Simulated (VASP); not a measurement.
# CaMg (Pm-3m) in VASP: notebook, part 2 of 2

VASP 6.6.1.

### Step 3. Single point, r2SCAN

This run uses another cell than the first one, of 31.57 Å³/atom.

File POSCAR:

```
CaMg
1.0
    3.9820172332      0.0000000000      0.0000000000
    0.0000000000      3.9820172332      0.0000000000
    0.0000000000      0.0000000000      3.9820172332
Ca Mg
1 1
Direct
    0.0000000000      0.0000000000      0.0000000000
    0.5000000000      0.5000000000      0.5000000000
```

File INCAR.step1:

```
SYSTEM = CaMg
PREC     = Accurate       ! precision mode
ENCUT    = 660            ! plane-wave cutoff, eV
ISMEAR   = 1              ! smearing method
SIGMA    = 0.1            ! smearing width, eV
LREAL    = .FALSE.        ! projectors in reciprocal space
LASPH    = .TRUE.         ! aspherical terms in the spheres
NELM     = 120            ! most SCF steps
NBANDS   = 13             ! bands
GGA      = PE             ! functional
ALGO     = Normal         ! electronic algorithm
EDIFF    = 1E-5           ! SCF threshold, eV
LWAVE    = .TRUE.         ! write WAVECAR
LCHARG   = .FALSE.        ! write CHGCAR
GGA_COMPAT= .FALSE.
```

File INCAR.step2:

```
SYSTEM = CaMg
PREC     = Accurate       ! precision mode
ENCUT    = 660            ! plane-wave cutoff, eV
EDIFF    = 1E-6           ! SCF threshold, eV
ISMEAR   = 1              ! smearing method
SIGMA    = 0.1            ! smearing width, eV
LREAL    = .FALSE.        ! projectors in reciprocal space
LASPH    = .TRUE.         ! aspherical terms in the spheres
NELM     = 120            ! most SCF steps
ALGO     = Normal         ! electronic algorithm
ISIF     = 2              ! what is computed and relaxed
LWAVE    = .FALSE.        ! write WAVECAR
LCHARG   = .FALSE.        ! write CHGCAR
METAGGA  = R2SCAN         ! meta-GGA
LMIXTAU  = .TRUE.       
NBANDS   = 13             ! bands
ISTART   = 1            
GGA_COMPAT= .FALSE.
```

File KPOINTS:

```
Automatic mesh
0
G
  6 6 6
  0 0 0
```

Potentials or basis: VASP PAW PBE potentials, release 64 (Ca_sv, Mg).

On the command line:

```console
$ cat potpaw_PBE.64/Ca_sv/POTCAR potpaw_PBE.64/Mg/POTCAR > POTCAR
$ cp INCAR.step1 INCAR
$ mpirun -np 1 vasp_std > vasp.out
$ cp INCAR.step2 INCAR
$ mpirun -np 1 vasp_std > vasp.out
```

OUTCAR:

```text
SYSTEM = CaMg
   PREC = Accurate
   ENCUT = 660
   EDIFF = 1E-6
   ISMEAR = 1
   LREAL = .FALSE.
   LASPH = .TRUE.
   NELM = 120
   ISIF = 2
   METAGGA = R2SCAN
   ISTART = 1

 ion  position               nearest neighbor table
   1  0.000  0.000  0.000-
   2  0.500  0.500  0.500-

  LATTYP: Found a simple cubic cell.
 ALAT       =     3.9820172332

  Lattice vectors:

 A1 = (   3.9820172332,   0.0000000000,   0.0000000000)
 A2 = (   0.0000000000,   3.9820172332,   0.0000000000)
 A3 = (   0.0000000000,   0.0000000000,   3.9820172332)

Analysis of symmetry for initial positions (statically):
=====================================================================
 Subroutine PRICEL returns:
 Original cell was already a primitive cell.

 Routine SETGRP: Setting up the symmetry group for a
 simple cubic supercell.

 Subroutine GETGRP returns: Found 48 space group operations
 (whereof 48 operations were pure point group operations)
 out of a pool of 48 trial point group operations.

The static configuration has the point symmetry O_h .

Analysis of symmetry for dynamics (positions and initial velocities):
=====================================================================
 Subroutine PRICEL returns:
 Original cell was already a primitive cell.

 Routine SETGRP: Setting up the symmetry group for a
 simple cubic supercell.

 Subroutine GETGRP returns: Found 48 space group operations
 (whereof 48 operations were pure point group operations)
 out of a pool of 48 trial point group operations.

The dynamic configuration has the point symmetry O_h .

 Subroutine INISYM returns: Found 48 space group operations
 (whereof 48 operations are pure point group operations),
 and found     1 'primitive' translations

----------------------------------------------------------------------------------------

                                     Primitive cell

  volume of cell :      63.1407

  direct lattice vectors                    reciprocal lattice vectors
     3.982017233  0.000000000  0.000000000     0.251128999  0.000000000  0.000000000
     0.000000000  3.982017233  0.000000000     0.000000000  0.251128999  0.000000000
     0.000000000  0.000000000  3.982017233     0.000000000  0.000000000  0.251128999

  length of vectors
     3.982017233  3.982017233  3.982017233     0.251128999  0.251128999  0.251128999

  position of ions in fractional coordinates (direct lattice)
     0.000000000  0.000000000  0.000000000
     0.500000000  0.500000000  0.500000000

  ion indices of the primitive-cell ions
   primitive index   ion index
                 1           1
                 2           2

----------------------------------------------------------------------------------------

 KPOINTS: Automatic mesh

Automatic generation of k-mesh.
 Grid dimensions read from file:
 generate k-points for:    6    6    6

 Generating k-lattice:

  Cartesian coordinates                     Fractional coordinates (reciprocal lattice)
     0.041854833  0.000000000  0.000000000     0.166666667  0.000000000  0.000000000
     0.000000000  0.041854833  0.000000000     0.000000000  0.166666667  0.000000000
     0.000000000  0.000000000  0.041854833     0.000000000  0.000000000  0.166666667

  Length of vectors
     0.041854833  0.041854833  0.041854833

  Shift w.r.t. Gamma in fractional coordinates (k-lattice)
     0.000000000  0.000000000  0.000000000

 Subroutine IBZKPT returns following result:
 ===========================================

 Found     20 irreducible k-points:

 Following reciprocal coordinates:
            Coordinates               Weight
  0.000000  0.000000  0.000000      1.000000
  0.166667  0.000000  0.000000      6.000000
  0.333333  0.000000  0.000000      6.000000
  0.500000  0.000000  0.000000      3.000000
  0.166667  0.166667  0.000000     12.000000
  0.333333  0.166667  0.000000     24.000000
[... 12 lines left out ...]
  0.500000  0.500000  0.333333      6.000000
  0.500000  0.500000  0.500000      1.000000
   k-points           NKPTS =     20   k-points in BZ     NKDIM =     20   number of bands    NBANDS=     13
   number of dos      NEDOS =    301   number of ions     NIONS =      2
   total plane-waves  NPLWV =  46656
   dimension x,y,z NGX =    36 NGY =   36 NGZ =   36
   dimension x,y,z NGXF=    72 NGYF=   72 NGZF=   72
   ions per type =               1   1
   NGX,Y,Z   is equivalent  to a cutoff of  15.03, 15.03, 15.03 a.u.
   NGXF,Y,Z  is equivalent  to a cutoff of  30.06, 30.06, 30.06 a.u.
 SYSTEM =  CaMg
   PREC   = accura    normal or accurate (medium, high low for compatibility)
   ISTART =      1    job   : 0-new  1-cont  2-samecut
   ICHARG =      0    charge: 1-file 2-atom 10-const
   ISPIN  =      1    spin polarized calculation?
   LNONCOLLINEAR =      F non collinear calculations
   LSORBIT =      F    spin-orbit coupling
   LASPH  =      T    aspherical Exc in radial PAW
   ENCUT  =  660.0 eV  48.51 Ry    6.96 a.u.   8.34  8.34  8.34*2*pi/ulx,y,z
   NELM   =    120;   NELMIN=  2; NELMDL=  0     # of ELM steps
   EDIFF  = 0.1E-05   stopping-criterion for ELM
   LREAL  =      F    real-space projection
   EDIFFG = 0.1E-04   stopping-criterion for IOM
   NSW    =      0    number of steps for IOM
   IBRION =     -1    ionic relax: 0-MD 1-quasi-New 2-CG
   NFREE  =      0    steps in history (QN), initial steepest desc. (CG)
   ISIF   =      2    stress and relaxation
   ISYM   =      2    0-nonsym 1-usesym 2-fastsym
   POTIM  = 0.5000    time-step for ionic-motion
   TEBEG  =    0.0;   TEEND  =   0.0 temperature during run
   PSTRESS=    0.0 pullay stress
   NELECT =      12.0000    total number of electrons
   NUPDOWN=      -1.0000    fix difference up-down
   EMIN   =  10.00;   EMAX   =-10.00  energy-range for DOS
   EFERMI =   0.00;   METHOD = LEGACY
   ISMEAR =     1;   SIGMA  =   0.10  broadening in eV -4-tet -1-fermi 0-gaus
   EFERMI_NEDOS =   21; number of points for ismear=-14 and -15
   IALGO  =     38    algorithm
   IMIX   =      4    mixing-type and parameters
     AMIX     =   0.40;   BMIX     =  1.00
     AMIX_MAG =   1.60;   BMIX_MAG =  1.00
  volume/ion in A,a.u.               =      31.57       213.05
  Fermi-wavevector in a.u.,A,eV,Ry     =   0.941237  1.778679 12.053758  0.885926
  Thomas-Fermi vector in A             =   2.068727
   LORBIT       =      0    0 simple, 1 ext, 2 COOP (PROOUT), +10 PAW based schemes
   METAGGA = R2SCAN    functional components
   LHFCALC =     F    Hartree Fock is set to
   AEXX    =    0.0000 exact exchange contribution
   IVDW    =     0    specifies the selected vdW correction
   LEPSILON=     F    determine dielectric tensor
   LRPA    =     F    only Hartree local field effects (RPA)
 non-spin polarized calculation
 Methfessel and Paxton  Order N= 1 SIGMA  =   0.10
  energy-cutoff  :      660.00
  volume of cell :       63.14
 maximum number of plane-waves:      2469
 NGX is ok and might be reduce to    36
   NGX = 17   NGY = 17   NGZ = 17

 number of electron      12.0000002 magnetization

 Free energy of the ion-electron system (eV)
  ---------------------------------------------------
  ext. energy  EPLUGINS =         0.00000000
  ---------------------------------------------------
  free energy    TOTEN  =       -11.32055056 eV

  energy without entropy =      -11.31670735  energy(sigma->0) =      -11.31926949

 E-fermi :   2.0913     XC(G=0):  -8.6346

 val. band max:        2.0830882025   @ k =   0.3333   0.3333   0.1667
 cond. band min:       2.2248726995   @ k =   0.3333   0.3333   0.3333
 fundamental gap:      0.1417844971
 Fermi energy:         2.0912964516

 k-point     1 :       0.0000    0.0000    0.0000
  band No.  band energies     occupation
      1     -41.1715      2.00000
      2     -21.2635      2.00000
      3     -21.2635      2.00000
      4     -21.2635      2.00000
      5      -3.2937      2.00000
      6       3.3391     -0.00000
      7       3.3391     -0.00000
      8       6.3581      0.00000
      9       6.3581      0.00000
     10       6.3581      0.00000
     11       6.3742      0.00000
     12       6.3742      0.00000
     13       6.3742      0.00000
[... 290 lines left out ...]
  band No.  band energies     occupation
      1     -41.1599      2.00000
      2     -21.3162      2.00000
      3     -21.3162      2.00000
      4     -21.3162      2.00000
      5       1.8533      2.00389
      6       1.8533      2.00389
      7       1.8533      2.00389
      8       3.8009     -0.00000
      9       4.9390      0.00000
     10       4.9390      0.00000
     11       4.9390      0.00000
     12       7.1899      0.00000
     13       7.1899      0.00000

------------------------ aborting loop because EDIFF is reached ----------------------------------------

  FORCE on cell =-STRESS in cart. coord.  units (eV):
  Direction    XX          YY          ZZ          XY          YZ          ZX
  --------------------------------------------------------------------------------------
  -------------------------------------------------------------------------------------
  Total        0.0129283      0.0129283      0.0129283      0.0000000      0.0000000     -0.0000000
  in kB        0.3280525      0.3280525      0.3280525      0.0000000      0.0000000     -0.0000000
  external PRESSURE =       0.3280525 kB  Pullay stress =       0.0000000 kB

 VOLUME and BASIS-vectors are now :
 -----------------------------------------------------------------------------
  energy-cutoff  :      660.00
  volume of cell :       63.14
      direct lattice vectors                 reciprocal lattice vectors
     3.982017233  0.000000000  0.000000000     0.251128999  0.000000000  0.000000000
     0.000000000  3.982017233  0.000000000     0.000000000  0.251128999  0.000000000
     0.000000000  0.000000000  3.982017233     0.000000000  0.000000000  0.251128999

 POSITION                                       TOTAL-FORCE (eV/Angst)
 -----------------------------------------------------------------------------------
      0.00000      0.00000      0.00000         0.000000      0.000000      0.000000
      1.99101      1.99101      1.99101         0.000000      0.000000      0.000000
 -----------------------------------------------------------------------------------
    total drift:                                0.000000     -0.000000     -0.000000

  FREE ENERGIE OF THE ION-ELECTRON SYSTEM (eV)
  ---------------------------------------------------
  free  energy   TOTEN  =       -11.3205505622 eV

  energy  without entropy=      -11.3167073476  energy(sigma->0) =      -11.31926949
```

It took 76 s on 1 thread of Intel Xeon 8481C, shared host; peak memory 0.22 GiB.

What came out:

* Free energy: -11.3206 eV
* Pressure: 0.0 GPa
* Band gap on the k mesh: zero (bands 6 and 7 overlap by 1.64 eV)

Caveat: the PAW data sets were made with another functional, which shifts forces and pressure a little.

The gap in the log of VASP goes by the Fermi energy; the results here count the filled bands.